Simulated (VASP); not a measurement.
These are PBE GGA, VASP's PBE PAW potentials (set 64) (plane waves; VASP) values and carry that method's errors.

VASP ran on this input.

File POSCAR:
```
Fe slab of SrTiO3/Fe
1
    3.9050000000     0.0000000000     0.0000000000
    0.0000000000     3.9050000000     0.0000000000
    0.0000000000     0.0000000000    22.1750000000
Fe
12
Direct
  0.2500000000   0.7500000000   0.3320824837
  0.2500000000   0.2500000000   0.3986407788
  0.2500000000   0.7500000000   0.4659154269
  0.2500000000   0.2500000000   0.5340845731
  0.2500000000   0.7500000000   0.6013592212
  0.2500000000   0.2500000000   0.6679175163
  0.7500000000   0.2500000000   0.3320824837
  0.7500000000   0.7500000000   0.3986407788
  0.7500000000   0.2500000000   0.4659154269
  0.7500000000   0.7500000000   0.5340845731
  0.7500000000   0.2500000000   0.6013592212
  0.7500000000   0.7500000000   0.6679175163
```

INCAR:
```
! general
SYSTEM  = Fe slab of SrTiO3/Fe
PREC    = Normal
ENCUT   = 450
LREAL   = Auto
LASPH   = .TRUE.
SYMPREC = 1E-4

! electronic loop
EDIFF   = 1E-6
NELM    = 100
NELMIN  = 4
ALGO    = Normal
LMAXMIX = 4

! smearing
ISMEAR  = 1
SIGMA   = 0.1

! functional
GGA     = PE

! spin
ISPIN   = 2
MAGMOM  = 12*2.5

! output
LWAVE   = .FALSE.
LCHARG  = .FALSE.
LORBIT  = 11
LVHAR   = .TRUE.

! other
LDIPOL  = .TRUE.
IDIPOL  = 3
DIPOL   = 0.5 0.5 0.5
```

### KPOINTS
```
Automatic mesh
0
Gamma
6 6 1
0 0 0
```

POTCAR, in this order: Fe (PBE.64 set). Program: vasp_std. Read from the step before: WAVECAR.

The resulting files:

### OUTCAR
```
 ion  position               nearest neighbor table
   1  0.250  0.750  0.332-   2 2.45   8 2.45   2 2.45   8 2.45   7 2.76   7 2.76   7 2.76   7 2.76
                             3 2.97
   2  0.250  0.250  0.399-   1 2.45   7 2.45   1 2.45   7 2.45   3 2.46   3 2.46   9 2.46   9 2.46
                             8 2.76   8 2.76   8 2.76   8 2.76   4 3.00
   3  0.250  0.750  0.466-   2 2.46   8 2.46   2 2.46   8 2.46   4 2.47   4 2.47  10 2.47  10 2.47
                             9 2.76   9 2.76   9 2.76   9 2.76   1 2.97   5 3.00
   4  0.250  0.250  0.534-   5 2.46  11 2.46   5 2.46  11 2.46   3 2.47   9 2.47   9 2.47   3 2.47
                            10 2.76  10 2.76  10 2.76  10 2.76   6 2.97   2 3.00
   5  0.250  0.750  0.601-   6 2.45  12 2.45   6 2.45  12 2.45   4 2.46  10 2.46  10 2.46   4 2.46
                            11 2.76  11 2.76  11 2.76  11 2.76   3 3.00
   6  0.250  0.250  0.668-   5 2.45  11 2.45   5 2.45  11 2.45  12 2.76  12 2.76  12 2.76  12 2.76
                             4 2.97
   7  0.750  0.250  0.332-   2 2.45   8 2.45   8 2.45   2 2.45   1 2.76   1 2.76   1 2.76   1 2.76
                             9 2.97
   8  0.750  0.750  0.399-   1 2.45   7 2.45   7 2.45   1 2.45   3 2.46   9 2.46   9 2.46   3 2.46
                             2 2.76   2 2.76   2 2.76   2 2.76  10 3.00
   9  0.750  0.250  0.466-   2 2.46   8 2.46   8 2.46   2 2.46   4 2.47  10 2.47  10 2.47   4 2.47
                             3 2.76   3 2.76   3 2.76   3 2.76   7 2.97  11 3.00
  10  0.750  0.750  0.534-   5 2.46  11 2.46  11 2.46   5 2.46   9 2.47   9 2.47   3 2.47   3 2.47
                             4 2.76   4 2.76   4 2.76   4 2.76  12 2.97   8 3.00
  11  0.750  0.250  0.601-   6 2.45  12 2.45  12 2.45   6 2.45  10 2.46  10 2.46   4 2.46   4 2.46
                             5 2.76   5 2.76   5 2.76   5 2.76   9 3.00
  12  0.750  0.750  0.668-   5 2.45  11 2.45  11 2.45   5 2.45   6 2.76   6 2.76   6 2.76   6 2.76
                            10 2.97
  LATTYP: Found a simple tetragonal cell.
 ALAT       =     3.9050000000
 C/A-ratio  =     5.6786171575
 Subroutine PRICEL returns following result:
  LATTYP: Found a simple tetragonal cell.
 ALAT       =     2.7612519805
 C/A-ratio  =     8.0307773996
 Subroutine GETGRP returns: Found 16 space group operations
The static configuration has the point symmetry D_2d.
 The point group associated with its full space group is D_4h.
The dynamic configuration has the point symmetry D_2d.
The overall configuration has the point symmetry D_2d.
 Subroutine INISYM returns: Found 16 space group operations
 Subroutine IBZKPT returns following result:
 Found     10 irreducible k-points:
...
```

### OSZICAR
```
       N       E                     dE             d eps       ncg     rms          rms(c)
DAV:   1    -0.940118433570E+02   -0.94012E+02   -0.10448E-06  2176   0.132E-02    0.103E-02
DAV:   2    -0.940118738755E+02   -0.30518E-04   -0.33223E-05  4416   0.137E-01    0.760E-02
DAV:   3    -0.940118421031E+02    0.31772E-04   -0.20477E-05  4296   0.111E-01    0.655E-03
DAV:   4    -0.940118423661E+02   -0.26305E-06   -0.10320E-06  1912   0.114E-02
   1 F= -.94011842E+02 E0= -.94014017E+02  d E =0.652517E-02  mag=    31.4328
```

File OUTCAR:
```
------------------------ aborting loop because EDIFF is reached ----------------------------------------
  FORCE on cell =-STRESS in cart. coord.  units (eV):
  Direction    XX          YY          ZZ          XY          YZ          ZX
  --------------------------------------------------------------------------------------
  Total       -0.0439412     -0.0439412     -0.0990146      0.0000000      0.0000000      0.0000000
  in kB       -0.2081983     -0.2081983     -0.4691419      0.0000000      0.0000000      0.0000000
  external PRESSURE =      -0.2951795 kB  Pullay stress =       0.0000000 kB
  volume of cell :      338.15
      direct lattice vectors                 reciprocal lattice vectors
     3.905000000  0.000000000  0.000000000     0.256081946  0.000000000  0.000000000
     0.000000000  3.905000000  0.000000000     0.000000000  0.256081946  0.000000000
     0.000000000  0.000000000 22.175000000     0.000000000  0.000000000  0.045095829
 POSITION                                       TOTAL-FORCE (eV/Angst)
 -----------------------------------------------------------------------------------
      0.97625      2.92875      7.36393        -0.000000      0.000000      0.004666
      0.97625      0.97625      8.83986         0.000000     -0.000000     -0.012130
      0.97625      2.92875     10.33167        -0.000000      0.000000      0.008052
      0.97625      0.97625     11.84333        -0.000000      0.000000     -0.008052
      0.97625      2.92875     13.33514        -0.000000     -0.000000      0.012130
      0.97625      0.97625     14.81107         0.000000      0.000000     -0.004666
      2.92875      0.97625      7.36393        -0.000000      0.000000      0.004666
      2.92875      2.92875      8.83986         0.000000      0.000000     -0.012130
      2.92875      0.97625     10.33167        -0.000000      0.000000      0.008052
      2.92875      2.92875     11.84333        -0.000000     -0.000000     -0.008052
      2.92875      0.97625     13.33514         0.000000     -0.000000      0.012130
      2.92875      2.92875     14.81107         0.000000      0.000000     -0.004666
 -----------------------------------------------------------------------------------
    total drift:                               -0.000000     -0.000000     -0.000000
  FREE ENERGIE OF THE ION-ELECTRON SYSTEM (eV)
  ---------------------------------------------------
  free  energy   TOTEN  =       -94.0118423661 eV

  energy  without entropy=      -94.0183675368  energy(sigma->0) =      -94.01401742

 total charge

# of ion       s       p       d       tot
------------------------------------------
    1        0.457   0.344   6.151   6.952
    2        0.488   0.533   6.268   7.290
    3        0.486   0.535   6.234   7.255
    4        0.486   0.535   6.234   7.255
    5        0.488   0.533   6.268   7.290
    6        0.457   0.344   6.151   6.952
    7        0.457   0.344   6.151   6.952
    8        0.488   0.533   6.268   7.290
    9        0.486   0.535   6.234   7.255
   10        0.486   0.535   6.234   7.255
   11        0.488   0.533   6.268   7.290
   12        0.457   0.344   6.151   6.952
--------------------------------------------------
tot          5.722   5.650  74.614  85.986

 magnetization (x)

# of ion       s       p       d       tot
------------------------------------------
    1        0.008  -0.003   2.924   2.929
    2       -0.018  -0.060   2.438   2.361
    3       -0.013  -0.061   2.524   2.449
    4       -0.013  -0.061   2.524   2.449
    5       -0.018  -0.060   2.438   2.361
    6        0.008  -0.003   2.924   2.929
    7        0.008  -0.003   2.924   2.929
    8       -0.018  -0.060   2.438   2.361
    9       -0.013  -0.061   2.524   2.449
   10       -0.013  -0.061   2.524   2.449
   11       -0.018  -0.060   2.438   2.361
   12        0.008  -0.003   2.924   2.929
--------------------------------------------------
tot         -0.093  -0.494  31.545  30.958
```
(Selected blocks of OUTCAR.)

File OUTCAR:
```
 val. band max:        0.1664489341   @ k =   0.5000   0.5000   0.0000

 cond. band min:       0.2057754636   @ k =   0.1667   0.1667   0.0000


 Fermi energy:         0.1713861161

 spin component 1

 k-point     1 :       0.0000    0.0000    0.0000
  band No.  band energies     occupation
      1      -7.9509      1.00000
      2      -6.9505      1.00000
      3      -5.4777      1.00000
      4      -4.6624      1.00000
      5      -4.6397      1.00000
      6      -4.6397      1.00000
      7      -4.5181      1.00000
      8      -4.4412      1.00000
      9      -4.4090      1.00000
     10      -4.2009      1.00000
     11      -4.1070      1.00000
     12      -4.1070      1.00000
     13      -3.6477      1.00000
     14      -3.6477      1.00000
     15      -3.6021      1.00000
     16      -3.6021      1.00000
     17      -3.5544      1.00000
     18      -3.5432      1.00000
     19      -3.5432      1.00000
     20      -3.3649      1.00000
     21      -3.3649      1.00000
     22      -2.7758      1.00000
     23      -2.7539      1.00000
     24      -2.7539      1.00000
     25      -2.3697      1.00000
     26      -2.3697      1.00000
     27      -2.3245      1.00000
     28      -2.3245      1.00000
     29      -2.0512      1.00000
     30      -2.0512      1.00000
     31      -1.9858      1.00000
     32      -1.9696      1.00000
     33      -1.8687      1.00000
     34      -1.8472      1.00000
     35      -1.8324      1.00000
     36      -1.6980      1.00000
     37      -1.6980      1.00000
     38      -1.5455      1.00000
     39      -1.5455      1.00000
     40      -1.4912      1.00000
     41      -1.4912      1.00000
     42      -1.4901      1.00000
     43      -1.4163      1.00000
     44      -1.0585      1.00000
     45      -1.0585      1.00000
     46      -0.9857      1.00000
     47      -0.7946      1.00000
     48      -0.7912      1.00000
     49      -0.7912      1.00000
...
```

The cell is a thin slab with vacuum, built from Fe (bcc) that is compressed in the plane to fit SrTiO3's 3.905 Å cell. It is thus tetragonally distorted (2.76 Å between like atoms in the plane, 2.97 to 3.00 Å along the normal), and its energy and moments are those of strained iron.
